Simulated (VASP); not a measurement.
## CeAs (space group Fm-3m): computed properties

Calculation: LDA (Ceperley-Alder, Perdew-Zunger), VASP's LDA PAW potentials (set 64) (plane waves; VASP).

```yaml
space_group: Fm-3m (225)
cell: a = 5.8233 Å, b = 5.8233 Å, c = 5.8233 Å, α = 90.00°, β = 90.00°, γ = 90.00°
volume_per_atom: 24.68 Å³/atom
band gap (over mesh and band path): none (metal, semimetal or under 0.01 eV)
hill_bulk_modulus: 90.6 GPa
hill_shear_modulus: 49.3 GPa
Poisson's ratio: 0.270
band_gap_with_spin_orbit_coupling: none (metallic)
density: 7.23 g/cm³
optical Γ-point spectrum: 195 (×3) cm⁻¹
C11: 234 GPa
C12: 18.8 GPa
C44: 27.4 GPa
```

```xyz
2
Lattice="0.0000 2.9117 2.9117 2.9117 0.0000 2.9117 2.9117 2.9117 0.0000" Properties=species:S:1:pos:R:3 pbc="T T T"
Ce     2.9117     2.9117     2.9117
As     0.0000     0.0000     0.0000
```

Finite-difference elastic constants of metals are sensitive to mesh and smearing; shear constants can be off by tens of GPa.

The structure comes from a computed database's CeAs entry (Fm-3m); how it stands against other phases isn't given here. It was relaxed first, which changed the volume by -12 %. The state computed is non-magnetic, with cerium's 4f electron in the bands; in real CeAs that electron is localized and carries a moment, which plain LDA without moments doesn't describe. The small cell, elastic constants and phonons belong to this non-magnetic state. Symmetry was kept, so distortions that lower it aren't found.
